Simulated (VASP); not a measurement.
VASP ran on this input.

### INCAR
```
SYSTEM = Re
PREC = Accurate
ENCUT = 400
EDIFF = 1E-6
NELM = 100
ALGO = Normal
LREAL = .FALSE.
LASPH = .TRUE.
ISMEAR = 1
SIGMA = 0.1
LMAXMIX = 6
LWAVE = .FALSE.
LCHARG = .FALSE.
ISIF = 2
METAGGA = R2SCAN
LEPSILON = .TRUE.
```

### POSCAR
```
Re
1
    1.4076000000    -2.4380350000     0.0000000000
    1.4076000000     2.4380350000     0.0000000000
    0.0000000000     0.0000000000     4.5492000000
Re
2
Direct
  0.3333330000   0.6666670000   0.2500000000
  0.6666670000   0.3333330000   0.7500000000
```

KPOINTS:
```
Automatic mesh
0
Gamma
11 11 6
0 0 0
```

POTCAR, in this order: Re (PBE.64 set). Program: vasp_std.

What VASP printed:

File standard output:
```
 POSCAR found type information on POSCAR Re
 POSCAR found :  1 types and       2 ions
 Reading from existing POTCAR
 Reading from existing POTCAR

 -----------------------------------------------------------------------------
|                                                                             |
|               ----> ADVICE to this user running VASP <----                  |
|                                                                             |
|     You enforced a specific xc type in the INCAR file but a different       |
|     type was found in the POTCAR file.                                      |
|     I HOPE YOU KNOW WHAT YOU ARE DOING!                                     |
|                                                                             |
 -----------------------------------------------------------------------------

 LDA part: xc-table for (None), standard interpolation
 POSCAR, INCAR and KPOINTS ok, starting setup
 WAVECAR not read
 entering main loop
       N       E                     dE             d eps       ncg     rms          rms(c)
DAV:   1    -0.601920076116E+02   -0.60192E+02   -0.62749E+03  2685   0.143E+03
DAV:   2    -0.100896318903E+03   -0.40704E+02   -0.35284E+02  2296   0.327E+02
DAV:   3    -0.105879220974E+03   -0.49829E+01   -0.41560E+01  2540   0.170E+02
DAV:   4    -0.106185272459E+03   -0.30605E+00   -0.26957E+00  2529   0.211E+01
DAV:   5    -0.106195964119E+03   -0.10692E-01   -0.10266E-01  2449   0.290E+00    0.316E+01
DAV:   6    -0.105005531009E+03    0.11904E+01   -0.63041E-01  2655   0.204E+01    0.147E+01
DAV:   7    -0.104770955279E+03    0.23458E+00   -0.68780E-01  2594   0.292E+01    0.260E+00
DAV:   8    -0.104773826445E+03   -0.28712E-02   -0.22323E-02  2521   0.446E+00    0.165E+00
DAV:   9    -0.104768241508E+03    0.55849E-02   -0.15797E-02  2686   0.399E+00    0.513E-02
DAV:  10    -0.104768287740E+03   -0.46231E-04   -0.25836E-04  2732   0.354E-01    0.936E-02
DAV:  11    -0.104768290464E+03   -0.27238E-05   -0.77293E-05  2544   0.354E-01    0.419E-02
DAV:  12    -0.104768290111E+03    0.35271E-06   -0.45675E-07  1286   0.366E-02
   1 F= -.10476829E+03 E0= -.10476769E+03  d E =-.181443E-02

 -----------------------------------------------------------------------------
|                                                                             |
|     EEEEEEE  RRRRRR   RRRRRR   OOOOOOO  RRRRRR      ###     ###     ###     |
|     E        R     R  R     R  O     O  R     R     ###     ###     ###     |
|     E        R     R  R     R  O     O  R     R     ###     ###     ###     |
|     EEEEE    RRRRRR   RRRRRR   O     O  RRRRRR       #       #       #      |
|     E        R   R    R   R    O     O  R   R                               |
|     E        R    R   R    R   O     O  R    R      ###     ###     ###     |
|     EEEEEEE  R     R  R     R  OOOOOOO  R     R     ###     ###     ###     |
|                                                                             |
|     You have switched on METAGGA and linear-response routines. This         |
|     combination is currently not supported. If you have selected            |
|     LEPSILON=.TRUE., you can try using LCALCEPS=.TRUE. instead. In all      |
|     other cases, VASP will stop. SOOO sorry...                              |
|                                                                             |
|       ---->  I REFUSE TO CONTINUE WITH THIS SICK JOB ... BYE!!! <----       |
|                                                                             |
 -----------------------------------------------------------------------------
```

Q: Read input and log: which fault does this run have?
(A) LSORBIT needs the non-collinear program vasp_ncl
(B) EDIFFG is positive, so the stop tests the energy change and not the forces
(C) LEPSILON was set with a meta-GGA
(D) LDAUL, LDAUU and LDAUJ hold more entries than there are species

A: C, LEPSILON was set with a meta-GGA. VASP stops with an error: You have switched on METAGGA and linear-response routines. This combination is currently not supported. If you have selected LEPSILON=.TRUE., you can try using LCALCEPS=.TRUE. instead. In all other cases, VASP will stop. SOOO sorry... ----> I REFUSE TO CONTINUE WITH THIS SICK JOB ... BYE!!! <----

For an insulator, use a GGA with LEPSILON, or finite fields (LCALCEPS) with the meta-GGA. Re is a metal and has no finite static dielectric constant, so here the mend is to leave LEPSILON out. The plain static run on this cell (PBE GGA, plane waves, VASP's PBE PAW potentials (set 64)) converges, and its OSZICAR ends with
```
   1 F= -.24777496E+02 E0= -.24777445E+02  d E =-.153225E-03
```

The compound is Re in the hcp structure. The cell was not relaxed at this level.
